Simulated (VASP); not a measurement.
# Mg2SiO4 in VASP: further runs

One slab, Mg2SiO4, is run at these levels: PBE+D3(BJ), LDA; tasks: single point.

Program: VASP 6.6.1. These are calculated values, not measurements. Logs are shortened: lines on timing, memory, paths and dates and some standing lists are left out, and cuts for length are marked.

**1. The structure**

The cell holds a slab with vacuum, 28 atoms: a = 4.756 Å, b = 5.980 Å, c = 26.648 Å, α = 90.00°, β = 90.00°, γ = 90.00°.

The cell was built by a generator and needn't be a form met in nature.

**2. Single point, PBE+D3(BJ)**

INCAR reads:

```
PREC = Accurate ; ENCUT = 520
EDIFF = 1E-6 ; ISMEAR = 0
SIGMA = 0.02 ; LREAL = Auto
LASPH = True ; NELM = 60
ALGO = Fast ; ISIF = 2
LWAVE = False ; LCHARG = True
LDIPOL = True ; IDIPOL = 3
DIPOL = 0.5 0.5 0.499 ; GGA = PE
IVDW = 12 ; LELF = True
LVHAR = True ; LVACPOTAV = True
NBANDS = 84
```

KPOINTS reads:

```
regular mesh
0
Gamma
  4 3 1
```

POSCAR reads:

```
Mg2SiO4
1.0
    4.7560000000      0.0000000000      0.0000000000
    0.0000000000      5.9800000000      0.0000000000
    0.0000000000      0.0000000000     26.6476564000
Mg Si O
8 4 16
Direct
    0.0000000000      0.0000000000      0.4042411099
    0.5092164447      0.0086190130      0.5960255180
    0.0000000000      0.5000000000      0.4042411099
    0.5092164447      0.4913809870      0.5960255180
    0.9971337144      0.2500000000      0.5112925819
    0.4898508953      0.7500000000      0.4886220587
    0.0463342998      0.7500000000      0.6653676102
    0.5085000000      0.2500000000      0.3189773942
    0.4265000000      0.2500000000      0.4402464526
    0.9248422428      0.7500000000      0.5572509950
    0.5735000000      0.7500000000      0.3682357673
    0.0852838739      0.2500000000      0.6341141982
    0.7659000000      0.2500000000      0.4393271672
    0.2651809299      0.7500000000      0.5614694501
    0.2341000000      0.7500000000      0.3691550526
    0.7487973144      0.2500000000      0.6280802217
    0.2338969231      0.2500000000      0.5764476319
    0.7216000000      0.7500000000      0.4245036911
    0.7673482568      0.7500000000      0.6143001813
    0.2784000000      0.2500000000      0.3839785288
    0.2775000000      0.0331000000      0.4667142098
    0.7761689577      0.9686656647      0.5314332535
    0.7225000000      0.5331000000      0.3417680100
    0.2247759054      0.4737137110      0.6598341661
    0.7225000000      0.9669000000      0.3417680100
    0.2247759054      0.0262862890      0.6598341661
    0.2775000000      0.4669000000      0.4667142098
    0.7761689577      0.5313343353      0.5314332535
```

Potentials or basis: VASP PAW PBE potentials, release 64 (Mg, Si, O).

The run is started by

```sh
> cat potpaw_PBE.64/Mg/POTCAR potpaw_PBE.64/Si/POTCAR potpaw_PBE.64/O/POTCAR > POTCAR
> mpirun -np 1 vasp_std > vasp.out
```

OUTCAR:

```text
PREC = Accurate
   ENCUT = 520
   EDIFF = 1E-6
   ISMEAR = 0
   LREAL = Auto
   LASPH = True
   NELM = 60
   ISIF = 2
   GGA = PE
   IVDW = 12
 IVDW          = 12

 ion  position               nearest neighbor table
   1  0.000  0.000  0.404-  20 2.07  18 2.07  13 2.09  15 2.09  25 2.13  21 2.13  11 2.70   9 2.70
                             3 2.99   3 2.99   5 3.22  11 3.26   9 3.26   6 3.57   8 3.59   6 3.63
   2  0.509  0.009  0.596-  17 2.02  16 2.03  19 2.03  14 2.14  22 2.15  26 2.18  12 2.68  10 2.71
                             4 2.89   4 3.09   6 3.25  12 3.26   7 3.26  10 3.34   7 3.51   5 3.54
   3  0.000  0.500  0.404-  20 2.07  18 2.07  13 2.09  15 2.09  23 2.13  27 2.13  11 2.70   9 2.70
                             1 2.99   1 2.99   5 3.22  11 3.26   9 3.26   6 3.57   8 3.59   6 3.63
   4  0.509  0.491  0.596-  17 2.02  16 2.03  19 2.03  14 2.14  28 2.15  24 2.18  12 2.68  10 2.71
                             2 2.89   2 3.09   6 3.25  12 3.26   7 3.26  10 3.34   7 3.51   5 3.54
   5  0.997  0.250  0.511-  22 2.05  28 2.05  17 2.07  27 2.21  21 2.21  13 2.21   9 2.78   3 3.22
                             1 3.22  10 3.25  10 3.25  12 3.30   9 3.31   4 3.54   2 3.54   4 3.62
   6  0.490  0.750  0.489-  18 2.03  21 2.06  27 2.06  22 2.21  28 2.21  14 2.22  10 2.76  11 3.23
                            10 3.25   4 3.25   2 3.25   9 3.27   9 3.27   1 3.57   3 3.57   3 3.63
   7  0.046  0.750  0.665-  24 1.86  26 1.86  19 1.90  10 2.94  12 3.11  12 3.11   2 3.26   4 3.26
                             2 3.51   4 3.51
   8  0.508  0.250  0.319-  20 2.05  23 2.07  25 2.07   9 3.25  11 3.28  11 3.28   1 3.59   3 3.59
                             1 3.64   3 3.64
   9  0.426  0.250  0.440-  13 1.61  21 1.64  27 1.64  20 1.66   1 2.70   3 2.70   5 2.78   8 3.25
                             1 3.26   3 3.26   6 3.27   6 3.27   5 3.31
  10  0.925  0.750  0.557-  14 1.62  22 1.64  28 1.64  19 1.69   2 2.71   4 2.71   6 2.76   7 2.94
                             5 3.25   5 3.25   6 3.25   4 3.34   2 3.34
  11  0.574  0.750  0.368-  15 1.61  23 1.64  25 1.64  18 1.66   1 2.70   3 2.70   6 3.23   1 3.26
                             3 3.26   8 3.28   8 3.28
  12  0.085  0.250  0.634-  16 1.61  24 1.64  26 1.64  17 1.69   2 2.68   4 2.68   7 3.11   7 3.11
                             2 3.26   4 3.26   5 3.30
  13  0.766  0.250  0.439-   9 1.61   3 2.09   1 2.09   5 2.21
  14  0.265  0.750  0.561-  10 1.62   4 2.14   2 2.14   6 2.22
  15  0.234  0.750  0.369-  11 1.61   3 2.09   1 2.09
  16  0.749  0.250  0.628-  12 1.61   4 2.03   2 2.03
  17  0.234  0.250  0.576-  12 1.69   4 2.02   2 2.02   5 2.07
  18  0.722  0.750  0.425-  11 1.66   6 2.03   1 2.07   3 2.07
  19  0.767  0.750  0.614-  10 1.69   7 1.90   2 2.03   4 2.03
  20  0.278  0.250  0.384-   9 1.66   8 2.05   1 2.07   3 2.07
  21  0.278  0.033  0.467-   9 1.64   6 2.06   1 2.13   5 2.21
  22  0.776  0.969  0.531-  10 1.64   5 2.05   2 2.15   6 2.21
  23  0.722  0.533  0.342-  11 1.64   8 2.07   3 2.13
  24  0.225  0.474  0.660-  12 1.64   7 1.86   4 2.18
  25  0.722  0.967  0.342-  11 1.64   8 2.07   1 2.13
  26  0.225  0.026  0.660-  12 1.64   7 1.86   2 2.18
  27  0.278  0.467  0.467-   9 1.64   6 2.06   3 2.13   5 2.21
  28  0.776  0.531  0.531-  10 1.64   5 2.05   4 2.15   6 2.21

  LATTYP: Found a simple orthorhombic cell.
 ALAT       =     4.7560000000
 B/A-ratio  =     1.2573591253
 C/A-ratio  =     5.6029555088

  Lattice vectors:

 A1 = (   4.7560000000,   0.0000000000,   0.0000000000)
 A2 = (   0.0000000000,   5.9800000000,   0.0000000000)
 A3 = (   0.0000000000,   0.0000000000,  26.6476564000)

Analysis of symmetry for initial positions (statically):
=====================================================================
 Subroutine PRICEL returns:
 Original cell was already a primitive cell.

 Routine SETGRP: Setting up the symmetry group for a
 simple orthorhombic supercell.

 Subroutine GETGRP returns: Found  2 space group operations
 (whereof  1 operations were pure point group operations)
 out of a pool of  8 trial point group operations.

The static configuration has the point symmetry C_1 .
 The point group associated with its full space group is C_1h.

Analysis of symmetry for dynamics (positions and initial velocities):
=====================================================================
 Subroutine PRICEL returns:
 Original cell was already a primitive cell.

 Routine SETGRP: Setting up the symmetry group for a
 simple orthorhombic supercell.

 Subroutine GETGRP returns: Found  2 space group operations
 (whereof  1 operations were pure point group operations)
 out of a pool of  8 trial point group operations.

The dynamic configuration has the point symmetry C_1 .
 The point group associated with its full space group is C_1h.

 Subroutine INISYM returns: Found  2 space group operations
 (whereof  1 operations are pure point group operations),
 and found     1 'primitive' translations

----------------------------------------------------------------------------------------

                                     Primitive cell

  volume of cell :     757.8828

  direct lattice vectors                    reciprocal lattice vectors
     4.756000000  0.000000000  0.000000000     0.210260723  0.000000000  0.000000000
     0.000000000  5.980000000  0.000000000     0.000000000  0.167224080  0.000000000
[... 71 lines left out ...]
 Grid dimensions read from file:
 generate k-points for:    4    3    1

 Generating k-lattice:

  Cartesian coordinates                     Fractional coordinates (reciprocal lattice)
     0.052565181  0.000000000  0.000000000     0.250000000  0.000000000  0.000000000
     0.000000000  0.055741360  0.000000000     0.000000000  0.333333333  0.000000000
     0.000000000  0.000000000  0.037526752     0.000000000  0.000000000  1.000000000

  Length of vectors
     0.052565181  0.055741360  0.037526752

  Shift w.r.t. Gamma in fractional coordinates (k-lattice)
     0.000000000  0.000000000  0.000000000

 Subroutine IBZKPT returns following result:
 ===========================================

 Found      6 irreducible k-points:

 Following reciprocal coordinates:
            Coordinates               Weight
  0.000000  0.000000  0.000000      1.000000
  0.250000  0.000000  0.000000      2.000000
  0.500000  0.000000  0.000000      1.000000
  0.000000  0.333333  0.000000      2.000000
  0.250000  0.333333  0.000000      4.000000
  0.500000  0.333333  0.000000      2.000000
   k-points           NKPTS =      6   k-points in BZ     NKDIM =      6   number of bands    NBANDS=     84
   number of dos      NEDOS =    301   number of ions     NIONS =     28
   total plane-waves  NPLWV = 345600
   dimension x,y,z NGX =    36 NGY =   48 NGZ =  200
   dimension x,y,z NGXF=    72 NGYF=   96 NGZF=  400
   ions per type =               8   4  16
   NGX,Y,Z   is equivalent  to a cutoff of  12.58, 13.34, 12.48 a.u.
   NGXF,Y,Z  is equivalent  to a cutoff of  25.17, 26.69, 24.95 a.u.
 SYSTEM =  unknown system
   PREC   = accura    normal or accurate (medium, high low for compatibility)
   ISTART =      0    job   : 0-new  1-cont  2-samecut
   ICHARG =      2    charge: 1-file 2-atom 10-const
   ISPIN  =      1    spin polarized calculation?
   LNONCOLLINEAR =      F non collinear calculations
   LSORBIT =      F    spin-orbit coupling
   LASPH  =      T    aspherical Exc in radial PAW
   ENCUT  =  520.0 eV  38.22 Ry    6.18 a.u.   8.84 11.12 49.55*2*pi/ulx,y,z
   NELM   =     60;   NELMIN=  2; NELMDL= -5     # of ELM steps
   EDIFF  = 0.1E-05   stopping-criterion for ELM
   LREAL  =      T    real-space projection
   EDIFFG = 0.1E-04   stopping-criterion for IOM
   NSW    =      0    number of steps for IOM
   IBRION =     -1    ionic relax: 0-MD 1-quasi-New 2-CG
   NFREE  =      0    steps in history (QN), initial steepest desc. (CG)
   ISIF   =      2    stress and relaxation
   ISYM   =      2    0-nonsym 1-usesym 2-fastsym
   POTIM  = 0.5000    time-step for ionic-motion
   TEBEG  =    0.0;   TEEND  =   0.0 temperature during run
   PSTRESS=    0.0 pullay stress
   NELECT =     128.0000    total number of electrons
   NUPDOWN=      -1.0000    fix difference up-down
   EMIN   =  10.00;   EMAX   =-10.00  energy-range for DOS
   EFERMI =   0.00;   METHOD = LEGACY
   ISMEAR =     0;   SIGMA  =   0.02  broadening in eV -4-tet -1-fermi 0-gaus
   EFERMI_NEDOS =   21; number of points for ismear=-14 and -15
   IALGO  =     68    algorithm
   IMIX   =      4    mixing-type and parameters
     AMIX     =   0.40;   BMIX     =  1.00
     AMIX_MAG =   1.60;   BMIX_MAG =  1.00
  volume/ion in A,a.u.               =      27.07       182.66
  Fermi-wavevector in a.u.,A,eV,Ry     =   0.904921  1.710053 11.141573  0.818883
  Thomas-Fermi vector in A             =   2.028427
   LORBIT       =      0    0 simple, 1 ext, 2 COOP (PROOUT), +10 PAW based schemes
   GGA     = PE    functional components
   LHFCALC =     F    Hartree Fock is set to
   AEXX    =    0.0000 exact exchange contribution
   IVDW    =    12    specifies the selected vdW correction
   LEPSILON=     F    determine dielectric tensor
   LRPA    =     F    only Hartree local field effects (RPA)
 non-spin polarized calculation
 RMM-DIIS sequential band-by-band and
 Gauss-broadening in eV      SIGMA  =   0.02
  energy-cutoff  :      520.00
  volume of cell :      757.88
 maximum number of plane-waves:     20450
 NGX is ok and might be reduce to    36
   NGX = 17   NGY = 23   NGZ = 99

 dipolmoment           0.000000      0.000000     -0.000013 electrons x Angstroem

 number of electron     127.9999979 magnetization

 dipolmoment           0.000000      0.000000      0.276510 electrons x Angstroem

 Free energy of the ion-electron system (eV)
  ---------------------------------------------------
  ext. energy  EPLUGINS =         0.00000000
  ---------------------------------------------------
  free energy    TOTEN  =      -187.64038506 eV

  energy without entropy =     -187.64038506  energy(sigma->0) =     -187.64038506

 E-fermi :  -1.6077     XC(G=0):  -4.5236

 val. band max:       -1.7328042110   @ k =   0.5000   0.0000   0.0000
 cond. band min:       0.1114310259   @ k =   0.0000   0.0000   0.0000
 fundamental gap:      1.8442352369
 Fermi energy:        -1.6076571940

 k-point     1 :       0.0000    0.0000    0.0000
  band No.  band energies     occupation
      1     -20.5424      2.00000
      2     -20.3754      2.00000
      3     -19.6991      2.00000
      4     -19.6861      2.00000
      5     -18.9798      2.00000
      6     -18.8960      2.00000
[... 463 lines left out ...]
     75       6.7339      0.00000
     76       6.7812      0.00000
 [bands above 76 left out]

------------------------ aborting loop because EDIFF is reached ----------------------------------------

 Edisp (eV)   -5.00691

 E8    (eV) :    -1.9244

  FORCE on cell =-STRESS in cart. coord.  units (eV):
  Direction    XX          YY          ZZ          XY          YZ          ZX
  --------------------------------------------------------------------------------------
  -------------------------------------------------------------------------------------
  Total       4.81850     5.53296    -2.22103     0.00000     0.00000     0.35380
  in kB      10.18640    11.69678    -4.69529     0.00000     0.00000     0.74794
  external pressure =        5.73 kB  Pullay stress =        0.00 kB

 VOLUME and BASIS-vectors are now :
 -----------------------------------------------------------------------------
  energy-cutoff  :      520.00
  volume of cell :      757.88
      direct lattice vectors                 reciprocal lattice vectors
     4.756000000  0.000000000  0.000000000     0.210260723  0.000000000  0.000000000
     0.000000000  5.980000000  0.000000000     0.000000000  0.167224080  0.000000000
     0.000000000  0.000000000 26.647656400     0.000000000  0.000000000  0.037526752

 POSITION                                       TOTAL-FORCE (eV/Angst)
 -----------------------------------------------------------------------------------
      0.00000      0.00000     10.77208         0.012202     -0.511981     -0.215531
      2.42183      0.05154     15.88268        -0.002119     -0.002154      0.003285
      0.00000      2.99000     10.77208         0.012202      0.511981     -0.215531
      2.42183      2.93846     15.88268        -0.002119      0.002154      0.003285
      4.74237      1.49500     13.62475        -0.004512     -0.000000     -0.008394
      2.32973      4.48500     13.02063        -0.002677     -0.000000      0.009665
[... 20 lines left out ...]
      1.31979      2.79206     12.43684        -0.246369      0.273385      0.193244
      3.69146      3.17738     14.16145        -0.034036     -0.065634     -0.031606
 -----------------------------------------------------------------------------------
    total drift:                                0.008058      0.000000     -0.012143

  FREE ENERGIE OF THE ION-ELECTRON SYSTEM (eV)
  ---------------------------------------------------
  free  energy   TOTEN  =      -192.6472910274 eV

  energy  without entropy=     -192.6472910274  energy(sigma->0) =     -192.64729103

 vacuum level on the upper side and lower side of the slab         3.695         1.936
```

Run time: 7.6 min. Hardware: 1 thread of AMD EPYC 9R45 (Zen 5), shared host; peak memory 0.81 GiB.

What came out:

```
Free energy                            : -192.6473 eV
Largest force                          : 3.514 eV/Å
Band gap on the k mesh                 : 1.84 eV, indirect (least direct gap 1.94 eV)
Dispersion energy per atom             : -0.179 eV
Ionisation potential of the upper face : 5.43 eV
```

Forces in eV/Å, atoms in the order of the input:
```
Mg   0.012 -0.512 -0.216
Mg  -0.002 -0.002  0.003
Mg   0.012  0.512 -0.216
Mg  -0.002  0.002  0.003
Mg  -0.005  0.000 -0.008
Mg  -0.003  0.000  0.010
Mg   0.017  0.000 -0.019
Mg   1.163  0.000  3.316
Si   0.465  0.000  0.377
Si   0.016  0.000  0.019
Si  -0.456  0.000 -0.661
Si   0.018  0.000  0.013
O    0.459  0.000 -0.067
O    0.095  0.000  0.009
O    0.149  0.000  0.441
O   -0.080  0.000 -0.027
O    0.024  0.000 -0.049
O    0.419  0.000  0.372
O   -0.036  0.000  0.036
O   -0.407  0.000 -1.438
O   -0.246 -0.273  0.193
O   -0.034  0.066 -0.032
O   -0.663 -2.143 -1.124
O    0.014  0.050  0.013
O   -0.663  2.143 -1.124
O    0.014 -0.050  0.013
O   -0.246  0.273  0.193
O   -0.034 -0.066 -0.032
```

As with any semilocal functional, this PBE gap is likely too small.

[end of part 1 of 2]
